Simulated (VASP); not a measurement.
Here is the system:

```
CELL_PARAMETERS angstrom
      7.24888     0.00000     0.00000
      0.00000     7.24888     0.00000
      0.00000     0.00000     7.24888
ATOMIC_POSITIONS crystal
  B  0.50543 0.99768 0.00444
  B  0.75041 0.24888 0.99772
  B  0.75025 0.00109 0.25201
  B  0.00000 0.00000 0.00000
  B  0.25289 0.25057 0.99481
  B  0.50301 0.50684 0.99662
  B  0.75000 0.75000 0.00000
  B  0.24870 0.00677 0.24932
  B  0.74701 0.49571 0.24960
  B  0.49766 0.00476 0.50159
  B  0.74559 0.25164 0.49967
  B  0.75000 0.00000 0.75000
  B  0.00000 0.50000 0.00000
  B  0.25000 0.75000 0.00000
  B  0.00000 0.25000 0.25000
  B  0.24987 0.49359 0.24745
  B  0.50000 0.75000 0.25000
  B  0.00000 0.00000 0.50000
  B  0.25233 0.25606 0.50396
  B  0.50438 0.49327 0.50069
  B  0.75000 0.75000 0.50000
  B  0.25000 0.00000 0.75000
  B  0.50000 0.25000 0.75000
  B  0.75000 0.50000 0.75000
  B  0.00000 0.75000 0.25000
  B  0.00000 0.50000 0.50000
  B  0.25000 0.75000 0.50000
  B  0.00000 0.25000 0.75000
  B  0.25000 0.50000 0.75000
  B  0.50000 0.75000 0.75000
  B  0.00000 0.75000 0.75000
  N  0.61866 0.11957 0.12632
  N  0.87670 0.37414 0.12826
  N  0.88178 0.12942 0.37380
  N  0.12802 0.12918 0.12827
  N  0.38133 0.37366 0.12108
  N  0.62737 0.62637 0.12801
  N  0.87500 0.87500 0.12500
  N  0.37326 0.12790 0.36923
  N  0.87500 0.62500 0.37500
  N  0.63033 0.13159 0.62966
  N  0.87500 0.37500 0.62500
  N  0.87500 0.12500 0.87500
  N  0.12500 0.62500 0.12500
  N  0.37500 0.87500 0.12500
  N  0.11970 0.37791 0.37091
  N  0.38002 0.62581 0.37565
  N  0.62500 0.87500 0.37500
  N  0.12500 0.12500 0.62500
  N  0.37846 0.37496 0.61867
  N  0.62500 0.62500 0.62500
  N  0.87500 0.87500 0.62500
  N  0.37500 0.12500 0.87500
  N  0.62500 0.37500 0.87500
  N  0.87500 0.62500 0.87500
  N  0.12500 0.87500 0.37500
  N  0.12500 0.62500 0.62500
  N  0.37500 0.87500 0.62500
  N  0.12500 0.37500 0.87500
  N  0.37500 0.62500 0.87500
  N  0.62500 0.87500 0.87500
  N  0.12500 0.87500 0.87500
  C  0.62359 0.37875 0.37866
```
Cell charge +1.

Computed with PBE GGA, VASP's PBE PAW potentials (set 64) (plane waves; VASP 6.6.1). Numerical set-up: PREC = Normal, LREAL = Auto, ISYM = 0, NELECT = 251.0, EDIFF = 1E-5, 400 eV cut-off, 1×1×1 Γ-centred mesh, Gaussian smearing of 0.050 eV, potentials B N C. Starting moments (MAGMOM): 63*0.0159. The cell's moment is fixed (NUPDOWN = 1).

The cell is charged, with a uniform compensating background. The supercell is sampled at Γ alone, which is coarse: total energies, pressure and levels can be off, energies of defects by several tenths of an eV.

Problem. The ions are relaxed. Which structure does the run end with?

Solution. 
```
CELL_PARAMETERS angstrom
      7.24888     0.00000     0.00000
      0.00000     7.24888     0.00000
      0.00000     0.00000     7.24888
ATOMIC_POSITIONS crystal
  B  0.49960 0.00357 0.00337
  B  0.74944 0.25223 0.00170
  B  0.74904 0.00229 0.25230
  B  0.00147 0.00104 0.00068
  B  0.25310 0.25033 0.00320
  B  0.50116 0.50033 0.00110
  B  0.75045 0.75086 0.99916
  B  0.25280 0.00314 0.25031
  B  0.74997 0.50088 0.24241
  B  0.50104 0.00118 0.50016
  B  0.74974 0.24251 0.50087
  B  0.75064 0.99933 0.75058
  B  0.00065 0.50071 0.99931
  B  0.25057 0.75159 0.00047
  B  0.00072 0.25050 0.25006
  B  0.25189 0.49940 0.25204
  B  0.50042 0.75097 0.25003
  B  0.00063 0.99954 0.50055
  B  0.25128 0.25181 0.49964
  B  0.49207 0.50066 0.50084
  B  0.75016 0.75057 0.49955
  B  0.25043 0.00066 0.75126
  B  0.50038 0.25045 0.75076
  B  0.75016 0.50010 0.75026
  B  0.00059 0.75084 0.25038
  B  0.00029 0.50009 0.49947
  B  0.24904 0.75089 0.50073
  B  0.00065 0.25009 0.75050
  B  0.24891 0.50109 0.75056
  B  0.49902 0.75091 0.75055
  B  0.00022 0.75050 0.75019
  N  0.63784 0.11542 0.11451
  N  0.87735 0.37522 0.12203
  N  0.87706 0.12281 0.37461
  N  0.12655 0.12594 0.12532
  N  0.36615 0.38761 0.11453
  N  0.62553 0.62742 0.12188
  N  0.87722 0.87412 0.12251
  N  0.36576 0.11508 0.38727
  N  0.87601 0.62574 0.37486
  N  0.62556 0.12262 0.62679
  N  0.87558 0.37579 0.62463
  N  0.87751 0.12328 0.87317
  N  0.12465 0.62650 0.12268
  N  0.37605 0.87623 0.12522
  N  0.12539 0.37523 0.37467
  N  0.37321 0.62680 0.37469
  N  0.62540 0.87517 0.37473
  N  0.12449 0.12357 0.62586
  N  0.37309 0.37533 0.62641
  N  0.62636 0.62490 0.62426
  N  0.87567 0.87432 0.62438
  N  0.37598 0.12578 0.87562
  N  0.62543 0.37529 0.87456
  N  0.87570 0.62522 0.87363
  N  0.12409 0.87375 0.37543
  N  0.12462 0.62517 0.62432
  N  0.37398 0.87380 0.62626
  N  0.12395 0.37649 0.87290
  N  0.37383 0.62715 0.87298
  N  0.62722 0.87348 0.87280
  N  0.12563 0.87530 0.87461
  C  0.63733 0.38651 0.38532
```
Cell charge +1. The cell ends with 1.00 μB, on the first 30 sites 0.00 0.00 0.00 0.00 -0.01 0.00 0.00 -0.01 0.01 -0.01 0.00 0.00 0.00 0.00 0.00 -0.01 0.00 0.00 -0.01 0.00 0.00 0.00 0.00 0.00 0.00 0.00 0.00 0.00 0.00 0.01 μB.

Problem. How much energy does the relaxation gain?

Solution. The energy (σ→0) changes by -32.9 meV/atom, in 14 ionic steps.

The cell is a supercell with a defect, built from BN (zinc blende): C_N-vac_B, charge +1.
